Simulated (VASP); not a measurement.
VASP runs on Mo (space group Im-3m) share one base input (PBE GGA, plane waves, VASP's PBE PAW potentials (set 64)) and change the settings named in each case.

**POSCAR**
```
Mo
1
   -1.5679720000     1.5679720000     1.5679720000
    1.5679720000    -1.5679720000     1.5679720000
    1.5679720000     1.5679720000    -1.5679720000
Mo
1
Direct
  0.0000000000   0.0000000000   0.0000000000
```

INCAR:
```
! general
SYSTEM  = Mo
PREC    = Accurate
ENCUT   = 300
LREAL   = .FALSE.
LASPH   = .TRUE.   ! aspherical one-centre terms

! electronic loop
EDIFF   = 1E-6
NELM    = 100   ! most electronic steps
ALGO    = Normal
LMAXMIX = 4   ! l cut-off of mixed one-centre charges

! smearing
ISMEAR  = 0   ! Gaussian
SIGMA   = 0.05

! functional
GGA     = PE   ! PBE

! ions
ISIF    = 2

! output
LWAVE   = .FALSE.
LCHARG  = .FALSE.
```

KPOINTS:
```
Automatic mesh
0
Gamma
15 15 15
0 0 0
```

POTCAR, in this order: Mo_sv (PBE.64 set). Program: vasp_std.

| change | E(σ→0) (eV/atom) | pressure (GPa) | −TS (eV) |
|---|---|---|---|
| base run | -10.9223 | 6.91 | -0.0011 |
| GGA removed, POTCAR Mo_sv (LDA.64 set) | -12.1260 | -5.74 | -0.0012 |
| GGA_COMPAT = .FALSE., LNONCOLLINEAR = .TRUE., LSORBIT = .TRUE., MAGMOM = 0.0 0.0 0.0, program vasp_ncl | -11.0253 | 7.00 | -0.0011 |
| KPOINTS 1×1×1 Γ-centred mesh | -9.8551 | 158.64 | -0.0771 |
 Energies of different potentials or functionals have different zeros.  At 300 eV the pressure can carry a Pulay error.

Left out are runs that ran out of time, are held back, or changed the cell or the kind of run, fixed moments of cells without a moment, rows past the twelfth, gaps on odd meshes, pressures of charged cells and columns that move by less than the noise.

The structure comes from a computed database's Mo entry; how it stands against other phases isn't given here. The cell was not relaxed at this level, its lattice was scaled by up to 2.5 %.
